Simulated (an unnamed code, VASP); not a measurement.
# TiZn2 (Zn-Ti-Zn stack, (100) layers): VASP beside the unnamed code

One calculation is typed for both programs; each brings its own data sets. How far apart do they land? The cell is taken from a series of runs on this material, whose earlier steps may have relaxed, scaled, displaced or heated it; both programs get it as it stands.

Method: plane waves, with VASP 6.6.1 beside it; PBEsol, in the unnamed code.

## 1. The starting structure

The cell holds 3 atoms: 2 Zn and 1 Ti. Cell: a = 2.754 Å, b = 2.754 Å, c = 32.067 Å, α = 90.0°, β = 90.0°, γ = 90.0°. It derives from TiZn2. Vacuum lies along c.

## 2. VASP: zone-centre phonons, PBEsol

Second derivatives magnify differences that forces hide, and they need a tight electronic threshold.

Lines of VASP's logs that name or quote its potential files are left out.

Input file INCAR:

```
SYSTEM = TiZn2
PREC = Accurate
ENCUT = 500
EDIFF = 1E-08
NELM = 120
ISMEAR = 1
SIGMA = 0.2
LREAL = .FALSE.
ALGO = Normal
GGA = PS
NBANDS = 24
LASPH = .TRUE.
LORBIT = 11
LWAVE = .FALSE.
LCHARG = .FALSE.
ISIF = 2
IBRION = 8
GGA_COMPAT = .FALSE.
NELMDL = -8
KPAR = 2
```

Input file POSCAR:

```
TiZn2
1.0
    2.7542926401      0.0000000000      0.0000000000
    0.0000000000      2.7542926401      0.0000000000
    0.0000000000      0.0000000000     32.0665154298
Zn Ti
2 1
Direct
    0.0000000000      0.0000000000      0.1780514207
    0.0000000000      0.0000000000      0.2938819901
    0.5000000000      0.5000000000      0.2359667054
```

Input file KPOINTS:

```
Automatic mesh
0
Gamma
6 6 1
0 0 0
```

PAW data sets: Zn and Ti_sv (PBE family, release 64).

On the command line:

```
mpirun -np 2 vasp_std
```

Numbers of over 12 decimals in the logs are rounded to 6 here.

The program printed:

```text
[banner, memory and clock lines left out]
running    2 mpi-ranks, on    1 nodes
 distrk:  each k-point on    1 cores,    2 groups
 distr:  one band on    1 cores,    1 groups

 POSCAR found type information on POSCAR ZnTi
 POSCAR found :  2 types and       3 ions
|                                                                             |
|               ----> ADVICE to this user running VASP <----                  |
|                                                                             |
|     You enforced a specific xc type in the INCAR file but a different       |
|     [... a line on the potential file left out ...]
|     I HOPE YOU KNOW WHAT YOU ARE DOING!                                     |
|                                                                             |

 LDA part: xc-table for (Slater+PW92), standard interpolation
 POSCAR, INCAR and KPOINTS ok, starting setup
 FFT: planning ... GRIDC
 FFT: planning ... GRID_SOFT
 FFT: planning ... GRID
 WAVECAR not read
 entering main loop
       N       E                     dE             d eps       ncg     rms          rms(c)
DAV:   1     0.237286168884E+03    0.23729E+03   -0.17007E+04   544   0.130E+03
DAV:   2     0.955076284270E+01   -0.22774E+03   -0.22526E+03   568   0.340E+02
DAV:   3    -0.111778429075E+02   -0.20729E+02   -0.20470E+02   808   0.105E+02
DAV:   4    -0.125744844024E+02   -0.13966E+01   -0.13602E+01   608   0.192E+01
DAV:   5    -0.126260614344E+02   -0.51577E-01   -0.51572E-01   624   0.340E+00
DAV:   6    -0.126280299747E+02   -0.19685E-02   -0.19685E-02   640   0.504E-01
DAV:   7    -0.126280495294E+02   -0.19555E-04   -0.19555E-04   680   0.620E-02
DAV:   8    -0.126280499655E+02   -0.43606E-06   -0.43569E-06   664   0.792E-03    0.107E+01
DAV:   9    -0.109403443631E+02    0.16877E+01   -0.48697E+00   560   0.323E+01    0.462E+00
DAV:  10    -0.107965824260E+02    0.14376E+00   -0.19120E+00   624   0.127E+01    0.183E+00
DAV:  11    -0.107667177022E+02    0.29865E-01   -0.62241E-01   608   0.699E+00    0.106E+00
DAV:  12    -0.107497506114E+02    0.16967E-01   -0.16105E-01   592   0.277E+00    0.576E-01
DAV:  13    -0.107444422243E+02    0.53084E-02   -0.19635E-02   560   0.964E-01    0.131E-01
DAV:  14    -0.107443683087E+02    0.73916E-04   -0.23429E-03   656   0.274E-01    0.683E-02
[...]
DAV:  24    -0.107465193473E+02   -0.34388E-05   -0.92219E-08   424   0.675E-04    0.111E-04
DAV:  25    -0.107465198535E+02   -0.50615E-06   -0.56101E-09   384   0.299E-04    0.450E-05
DAV:  26    -0.107465202334E+02   -0.37995E-06   -0.34353E-09   344   0.169E-04    0.342E-05
DAV:  27    -0.107465203789E+02   -0.14547E-06   -0.42610E-10   360   0.136E-04    0.276E-05
DAV:  28    -0.107465204380E+02   -0.59130E-07   -0.13929E-10   352   0.103E-04    0.164E-05
DAV:  29    -0.107465204490E+02   -0.10928E-07    0.97430E-11   368   0.329E-05    0.808E-06
DAV:  30    -0.107465204608E+02   -0.11848E-07   -0.25988E-13   352   0.288E-05    0.340E-06
DAV:  31    -0.107465204628E+02   -0.20354E-08    0.13178E-10   328   0.120E-05
   1 F= -.10746520E+02 E0= -.10742897E+02  d E =-.108710E-01
 Linear response reoptimize wavefunctions to high precision
DAV:   1    -0.107465204640E+02   -0.12051E-08    0.16567E-10   296   0.794E-06
DAV:   2    -0.107465204641E+02   -0.43656E-10    0.17045E-10   304   0.301E-06
 Linear response DOF=           4
 Linear response progress:
  Degree of freedom:   1/  4
       N       E                     dE             d eps       ncg     rms          rms(c)
RMM:   1    -0.203537255823E+00   -0.20354E+00    0.33206E-03  1339   0.214E+00
RMM:   2    -0.203469775592E+00    0.67480E-04   -0.29011E-03  1382   0.332E-01    0.469E-02
RMM:   3    -0.203272421149E+00    0.19735E-03   -0.33665E-04  1588   0.822E-02    0.283E-02
RMM:   4    -0.203031906397E+00    0.24051E-03   -0.10741E-04  1581   0.501E-02    0.357E-03
RMM:   5    -0.203056466646E+00   -0.24560E-04   -0.22878E-05  1760   0.172E-02    0.184E-03
RMM:   6    -0.203068558551E+00   -0.12092E-04   -0.10078E-05  1717   0.880E-03    0.512E-04
RMM:   7    -0.203068677664E+00   -0.11911E-06   -0.45877E-06  1716   0.472E-03    0.391E-04
RMM:   8    -0.203067702539E+00    0.97513E-06   -0.22378E-06  1778   0.271E-03    0.202E-04
RMM:   9    -0.203065887137E+00    0.18154E-05   -0.14315E-06  1800   0.162E-03    0.503E-05
RMM:  10    -0.203066144266E+00   -0.25713E-06    0.85532E-09  1757   0.103E-03    0.606E-05
RMM:  11    -0.203066171950E+00   -0.27684E-07    0.61735E-07  1809   0.700E-04    0.453E-05
RMM:  12    -0.203066189473E+00   -0.17523E-07    0.76856E-07  1750   0.509E-04    0.180E-05
RMM:  13    -0.203066350754E+00   -0.16128E-06    0.67421E-07  1746   0.365E-04    0.305E-05
RMM:  14    -0.203066359850E+00   -0.90963E-08    0.37613E-07  1707   0.275E-04    0.200E-05
RMM:  15    -0.203066345060E+00    0.14790E-07    0.28825E-07  1687   0.206E-04    0.545E-06
RMM:  16    -0.203066368241E+00   -0.23180E-07    0.24239E-07  1596   0.161E-04    0.248E-05
RMM:  17    -0.203066364874E+00    0.33662E-08    0.23691E-07  1645   0.124E-04    0.146E-05
RMM:  18    -0.203066366900E+00   -0.20253E-08    0.22406E-07  1704   0.965E-05    0.116E-05
RMM:  19    -0.203066371044E+00   -0.41445E-08    0.20715E-07  1635   0.754E-05    0.104E-05
RMM:  20    -0.203066374288E+00   -0.32435E-08    0.19566E-07  1799   0.743E-05    0.327E-05
[...]
RMM:   6    -0.230340848195E+00    0.19957E-04   -0.35420E-05  1000   0.260E-02    0.645E-03
RMM:   7    -0.230332254543E+00    0.85937E-05   -0.10564E-05   979   0.135E-02    0.424E-03
RMM:   8    -0.230320644404E+00    0.11610E-04   -0.55580E-06  1049   0.761E-03    0.153E-03
RMM:   9    -0.230322463830E+00   -0.18194E-05   -0.20119E-06  1018   0.386E-03    0.761E-04
RMM:  10    -0.230320683028E+00    0.17808E-05   -0.64888E-07  1105   0.225E-03    0.232E-04
RMM:  11    -0.230320008654E+00    0.67437E-06    0.10283E-06  1061   0.128E-03    0.765E-05
RMM:  12    -0.230319861871E+00    0.14678E-06    0.16073E-06  1104   0.756E-04    0.123E-04
RMM:  13    -0.230319744300E+00    0.11757E-06    0.12159E-06  1054   0.524E-04    0.718E-05
RMM:  14    -0.230319690816E+00    0.53484E-07    0.79400E-07  1016   0.384E-04    0.206E-05
RMM:  15    -0.230319729405E+00   -0.38589E-07    0.45030E-07  1023   0.285E-04    0.217E-05
RMM:  16    -0.230319710161E+00    0.19244E-07    0.43681E-07   990   0.184E-04    0.780E-06
RMM:  17    -0.230319717458E+00   -0.72976E-08    0.36916E-07  1012   0.165E-04    0.215E-05
RMM:  18    -0.230319712575E+00    0.48829E-08    0.33801E-07  1013   0.109E-04    0.554E-06
RMM:  19    -0.230319707848E+00    0.47273E-08    0.25884E-07  1012   0.804E-05    0.103E-05
RMM:  20    -0.230319709845E+00   -0.19973E-08    0.23173E-07   988   0.591E-05    0.147E-05
RMM:  21    -0.230319709890E+00   -0.44654E-10    0.18037E-07   863   0.460E-05    0.169E-05
RMM:  22    -0.230319711320E+00   -0.14304E-08    0.15538E-07   974   0.440E-05    0.341E-05
RMM:  23    -0.230319707297E+00    0.40232E-08    0.11976E-07  1017   0.444E-05    0.158E-05
RMM:  24    -0.230319708977E+00   -0.16799E-08    0.98428E-08  1008   0.321E-05    0.759E-06
 first order change of Fermi-energy  -0.29038E+00
 force on displaced ion       1 direction 3 :   0.000  -0.000  -4.306
 Linear response progress:
  Degree of freedom:   3/  4
       N       E                     dE             d eps       ncg     rms          rms(c)
RMM:   1    -0.576772557919E+00   -0.57677E+00    0.30606E+01   935   0.977E+01
RMM:   2    -0.525803206557E+00    0.50969E-01   -0.30738E-01  1257   0.341E+00    0.239E-01
RMM:   3    -0.525479031527E+00    0.32418E-03   -0.24875E-02  1377   0.805E-01    0.109E-01
RMM:   4    -0.525780527926E+00   -0.30150E-03   -0.10589E-02  1514   0.398E-01    0.230E-02
RMM:   5    -0.527083723407E+00   -0.13032E-02   -0.15220E-03  1551   0.126E-01    0.116E-02
RMM:   6    -0.527694593887E+00   -0.61087E-03   -0.41288E-04  1541   0.600E-02    0.335E-03
RMM:   7    -0.527835704911E+00   -0.14111E-03   -0.99235E-05  1584   0.294E-02    0.215E-03
RMM:   8    -0.527880048474E+00   -0.44344E-04   -0.28730E-05  1505   0.146E-02    0.138E-03
RMM:   9    -0.527936218050E+00   -0.56170E-04   -0.10376E-05  1571   0.859E-03    0.312E-04
RMM:  10    -0.527938218251E+00   -0.20002E-05   -0.67905E-07  1678   0.443E-03    0.259E-04
RMM:  11    -0.527949216658E+00   -0.10998E-04    0.39285E-06  1584   0.281E-03    0.587E-05
RMM:  12    -0.527953256269E+00   -0.40396E-05    0.13823E-06  1670   0.171E-03    0.338E-05
RMM:  13    -0.527952808464E+00    0.44780E-06   -0.64763E-07  1678   0.118E-03    0.563E-05
RMM:  14    -0.527954658910E+00   -0.18504E-05   -0.77391E-07  1575   0.871E-04    0.212E-05
RMM:  15    -0.527955819998E+00   -0.11611E-05   -0.16534E-06  1610   0.673E-04    0.898E-06
RMM:  16    -0.527954714222E+00    0.11058E-05   -0.11743E-06  1569   0.539E-04    0.338E-05
RMM:  17    -0.527955990276E+00   -0.12761E-05   -0.15441E-06  1496   0.448E-04    0.620E-06
RMM:  18    -0.527955658173E+00    0.33210E-06   -0.10776E-06  1488   0.370E-04    0.141E-05
RMM:  19    -0.527955623147E+00    0.35026E-07   -0.13223E-06  1536   0.302E-04    0.194E-05
RMM:  20    -0.527955603623E+00    0.19524E-07   -0.96716E-07  1429   0.259E-04    0.200E-05
RMM:  21    -0.527955815504E+00   -0.21188E-06   -0.96830E-07  1481   0.221E-04    0.174E-05
RMM:  22    -0.527955790483E+00    0.25021E-07   -0.71471E-07  1252   0.190E-04    0.192E-05
 first order change of Fermi-energy  -0.69921E-03
 force on displaced ion       3 direction 1 :  -5.258   0.000   0.000
 Linear response progress:
  Degree of freedom:   4/  4
       N       E                     dE             d eps       ncg     rms          rms(c)
RMM:   1    -0.960100253919E+00   -0.96010E+00    0.18201E+01   665   0.964E+01
RMM:   2    -0.889741807052E+00    0.70358E-01   -0.33366E-01   774   0.375E+00    0.269E-01
RMM:   3    -0.885494022616E+00    0.42478E-02   -0.50642E-02   807   0.116E+00    0.112E-01
RMM:   4    -0.884890882010E+00    0.60314E-03   -0.15230E-02   831   0.577E-01    0.605E-02
RMM:   5    -0.885400996687E+00   -0.51011E-03   -0.16957E-03   901   0.175E-01    0.176E-02
RMM:   6    -0.886083107019E+00   -0.68211E-03   -0.54981E-04   894   0.751E-02    0.984E-03
RMM:   7    -0.886501471930E+00   -0.41836E-03   -0.13105E-04   905   0.365E-02    0.420E-03
RMM:   8    -0.886732051545E+00   -0.23058E-03   -0.50709E-05   837   0.220E-02    0.115E-03
RMM:   9    -0.886733541311E+00   -0.14898E-05   -0.25512E-05   939   0.112E-02    0.898E-04
RMM:  10    -0.886760279003E+00   -0.26738E-04   -0.18283E-05   939   0.668E-03    0.322E-04
RMM:  11    -0.886767442944E+00   -0.71639E-05   -0.16054E-05   887   0.499E-03    0.216E-04
RMM:  12    -0.886771724883E+00   -0.42819E-05   -0.12803E-05   900   0.362E-03    0.220E-04
RMM:  13    -0.886776536968E+00   -0.48121E-05   -0.11454E-05   885   0.311E-03    0.190E-04
RMM:  14    -0.886766912883E+00    0.96241E-05   -0.10498E-05   885   0.269E-03    0.169E-04
[...]
RMM:  21    -0.886771748159E+00   -0.81028E-07   -0.61455E-06   915   0.104E-03    0.229E-05
RMM:  22    -0.886771904785E+00   -0.15663E-06   -0.48035E-06   964   0.966E-04    0.249E-05
RMM:  23    -0.886771923888E+00   -0.19103E-07   -0.43039E-06   851   0.894E-04    0.295E-05
RMM:  24    -0.886771867812E+00    0.56076E-07   -0.43185E-06   909   0.845E-04    0.372E-05
RMM:  25    -0.886771949896E+00   -0.82084E-07   -0.40640E-06  1178   0.818E-04    0.240E-05
RMM:  26    -0.886771982266E+00   -0.32370E-07   -0.36000E-06  1083   0.764E-04    0.225E-05
RMM:  27    -0.886771968685E+00    0.13581E-07   -0.35562E-06   954   0.707E-04    0.224E-05
RMM:  28    -0.886771973094E+00   -0.44093E-08   -0.33337E-06   903   0.667E-04    0.260E-05
 first order change of Fermi-energy   0.74726E-03
 force on displaced ion       3 direction 3 :   0.000  -0.000  -7.957
 Linear response finished
```

Parts of OUTCAR (step 2):

```text
ion  position               nearest neighbor table
   1  0.000  0.000  0.178-   3 2.69   3 2.69   3 2.69   3 2.69
   2  0.000  0.000  0.294-   3 2.69   3 2.69   3 2.69   3 2.69
   3  0.500  0.500  0.236-   2 2.69   2 2.69   2 2.69   2 2.69   1 2.69   1 2.69   1 2.69   1 2.69

  LATTYP: Found a simple tetragonal cell.
 ALAT       =     2.7542926401
 C/A-ratio  =    11.6423777789

 Subroutine GETGRP returns: Found 16 space group operations
 (whereof  8 operations were pure point group operations)

The static configuration has the point symmetry C_4v.
 The point group associated with its full space group is D_4h.

 Found     10 irreducible k-points:

   k-points           NKPTS =     10   k-points in BZ     NKDIM =     10   number of bands    NBANDS=     24

   dimension x,y,z NGX =    20 NGY =   20 NGZ =  240
   dimension x,y,z NGXF=    40 NGYF=   40 NGZF=  480

   ENCUT  =  500.0 eV  36.75 Ry    6.06 a.u.   5.02  5.02 58.46*2*pi/ulx,y,z

   NELECT =      36.0000    total number of electrons

 k-points in reciprocal lattice and weights: Automatic mesh
   0.00000000  0.00000000  0.00000000       0.028
   0.16666667  0.00000000  0.00000000       0.111
   0.33333333  0.00000000  0.00000000       0.111
   0.50000000  0.00000000  0.00000000       0.056
   0.16666667  0.16666667  0.00000000       0.111
   0.33333333  0.16666667  0.00000000       0.222
   0.50000000  0.16666667  0.00000000       0.111
   0.33333333  0.33333333  0.00000000       0.111
   0.50000000  0.33333333  0.00000000       0.111
   0.50000000  0.50000000  0.00000000       0.028

 average (electrostatic) potential at core
       1 -41.3308       2 -41.3308       3 -82.3255

  Total       -0.0277156     -0.0277156      0.0668313      0.0000000      0.0000000     -0.0000000
  in kB       -0.1825421     -0.1825421      0.4401681      0.0000000      0.0000000     -0.0000000
  external PRESSURE =       0.0250280 kB  Pullay stress =       0.0000000 kB

  energy-cutoff  :      500.00
  volume of cell :      243.26
      direct lattice vectors                 reciprocal lattice vectors
     2.754292640  0.000000000  0.000000000     0.363069626  0.000000000  0.000000000
     0.000000000  2.754292640  0.000000000     0.000000000  0.363069626  0.000000000
     0.000000000  0.000000000 32.066515430     0.000000000  0.000000000  0.031185178

 POSITION                                       TOTAL-FORCE (eV/Angst)
 -----------------------------------------------------------------------------------
      0.00000      0.00000      5.70949         0.000000     -0.000000     -0.021713
      0.00000      0.00000      9.42377         0.000000      0.000000      0.021713
      1.37715      1.37715      7.56663         0.000000     -0.000000      0.000000
 -----------------------------------------------------------------------------------
    total drift:                                0.000000      0.000000      0.000326

 Eigenvectors and eigenvalues of the dynamical matrix
 ----------------------------------------------------

   1 f  =    7.434180 THz    46.710329 2PiTHz  247.977544 cm-1    30.745283 meV
             X         Y         Z           dx          dy          dz
      0.000000  0.000000  5.709489     0.000000   -0.000000   -0.364039
      0.000000  0.000000  9.423771     0.000000    0.000000   -0.364039
      1.377146  1.377146  7.566630    -0.000000    0.000000    0.857293

   2 f  =    6.027132 THz    37.869587 2PiTHz  201.043483 cm-1    24.926204 meV
             X         Y         Z           dx          dy          dz
      0.000000  0.000000  5.709489     0.361343   -0.000000    0.000000
      0.000000  0.000000  9.423771     0.361343   -0.000000   -0.000000
      1.377146  1.377146  7.566630    -0.859571    0.000000    0.000000

   3 f  =    6.027132 THz    37.869587 2PiTHz  201.043483 cm-1    24.926204 meV
             X         Y         Z           dx          dy          dz
      0.000000  0.000000  5.709489    -0.000000   -0.361343   -0.000000
      0.000000  0.000000  9.423771    -0.000000   -0.361343   -0.000000
      1.377146  1.377146  7.566630     0.000000    0.859571    0.000000

   4 f  =    4.187653 THz    26.311799 2PiTHz  139.685065 cm-1    17.318733 meV
             X         Y         Z           dx          dy          dz
      0.000000  0.000000  5.709489    -0.000000   -0.000000   -0.707107
      0.000000  0.000000  9.423771    -0.000000   -0.000000    0.707107
      1.377146  1.377146  7.566630    -0.000000   -0.000000    0.000000

   5 f  =    3.053914 THz    19.188307 2PiTHz  101.867605 cm-1    12.629968 meV
             X         Y         Z           dx          dy          dz
      0.000000  0.000000  5.709489    -0.685450    0.173662    0.000000
      0.000000  0.000000  9.423771     0.685450   -0.173662   -0.000000
      1.377146  1.377146  7.566630     0.000000    0.000000    0.000000

   6 f  =    3.053914 THz    19.188307 2PiTHz  101.867605 cm-1    12.629968 meV
             X         Y         Z           dx          dy          dz
      0.000000  0.000000  5.709489     0.173662    0.685450    0.000000
      0.000000  0.000000  9.423771    -0.173662   -0.685450   -0.000000
      1.377146  1.377146  7.566630    -0.000000    0.000000    0.000000

   7 f/i=    0.024764 THz     0.155598 2PiTHz    0.826043 cm-1     0.102416 meV
             X         Y         Z           dx          dy          dz
      0.000000  0.000000  5.709489     0.000000    0.000000    0.606197
      0.000000  0.000000  9.423771     0.000000    0.000000    0.606197
      1.377146  1.377146  7.566630     0.000000    0.000000    0.514830

   8 f/i=    0.046851 THz     0.294377 2PiTHz    1.562797 cm-1     0.193762 meV
             X         Y         Z           dx          dy          dz
      0.000000  0.000000  5.709489     0.606783    0.035295    0.000000
      0.000000  0.000000  9.423771     0.606783    0.035295   -0.000000
      1.377146  1.377146  7.566630     0.510154    0.029674    0.000000

   9 f/i=    0.046851 THz     0.294377 2PiTHz    1.562797 cm-1     0.193762 meV
             X         Y         Z           dx          dy          dz
      0.000000  0.000000  5.709489     0.035295   -0.606783    0.000000
      0.000000  0.000000  9.423771     0.035295   -0.606783    0.000000
      1.377146  1.377146  7.566630     0.029674   -0.510154    0.000000

 ELASTIC MODULI CONTR FROM IONIC RELAXATION (kBar)
 Direction    XX          YY          ZZ          XY          YZ          ZX
 --------------------------------------------------------------------------------
 XX         -86.0689    -86.0689   -139.9719      0.0000     -0.0000     -0.0000
 YY         -86.0689    -86.0689   -139.9719      0.0000     -0.0000     -0.0000
 ZZ        -139.9719   -139.9719   -227.6330      0.0000     -0.0000     -0.0000
 XY           0.0000      0.0000      0.0000      0.0000      0.0000      0.0000
 YZ          -0.0000     -0.0000     -0.0000      0.0000   -124.4411     -0.0000
 ZX          -0.0000     -0.0000     -0.0000      0.0000      0.0000   -143.8665
 --------------------------------------------------------------------------------
```

[end of part 1 of 2]

[Lines on the potential files, build, host, timing and source positions are cut from VASP's logs without a mark.]

[Logs are printed without paths, hosts, clocks, repeated set-up lines and the standing remarks that a program may print on its own settings, such as how far it seeks lower states.]

[Hosts, paths, dates, database ids (printed as entryN), source tags and the programs' standing remarks are cut or masked in the printed files.]

[VASP runs that did not converge can be left out without a line of their own.]
